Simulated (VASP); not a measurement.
Write the native input for VASP 6.6.1 that does the following.

```yaml
Task: single point
Functional: PBE
Dispersion: D3(BJ)
Potentials_or_basis: VASP PAW PBE potentials, release 64 (Ta_pv, Se, Te)
Cutoff: 520 eV
k_mesh: 15 × 15 × 1
Occupations: gaussian, width 0.1 eV
Spin: no spin polarisation
Dipole_correction: yes
Further_INCAR_settings: ALGO = Fast; EDIFF = 1e-07; NBANDS = 18
```

The structure of TaTeSe lies in POSCAR:

```
TaTeSe
1.0
    3.5491653544      0.0000000000      0.0000000000
   -1.7745826772      3.0736673591      0.0000000000
    0.0000000000      0.0000000000     32.0000000000
Ta Se Te
1 1 1
Direct
    0.0000000000      0.0000000000      0.5031628330
    0.3333333333      0.6666666667      0.5531095413
    0.6666666667      0.3333333333      0.4437276258
```

The cell was built by a generator and needn't be a form met in nature.

These files were run (other wordings do the same):

INCAR

```
  PREC = Accurate
  ENCUT = 520
  EDIFF = 1E-7
  ISMEAR = 0
  SIGMA = 0.1
  LREAL = False
  LASPH = True
  NELM = 100
  ALGO = Fast
  ISIF = 2
  LWAVE = False
  LCHARG = False
  LDIPOL = True
  IDIPOL = 3
  DIPOL = 0.5 0.5 0.500
  GGA = PE
  IVDW = 12
  NBANDS = 18
```

KPOINTS

```
regular mesh
0
Gamma
  15 15 1
```

Potentials or basis: VASP PAW PBE potentials, release 64 (Ta_pv, Se, Te).

Launch:

```console
$ cat potpaw_PBE.64/Ta_pv/POTCAR potpaw_PBE.64/Se/POTCAR potpaw_PBE.64/Te/POTCAR > POTCAR
$ mpirun -np 1 vasp_std > vasp.out
```

It gave:

```yaml
Largest_force: 0.025 eV/Å
Band_gap_on_the_k_mesh: none (metal or under the smearing width)
Dispersion_energy_per_atom: -0.341 eV
```

Run time: 4.7 min on 1 thread of Intel(R) Xeon(R) 6975P-C (Granite Rapids) (shared host), peak memory 0.59 GiB.
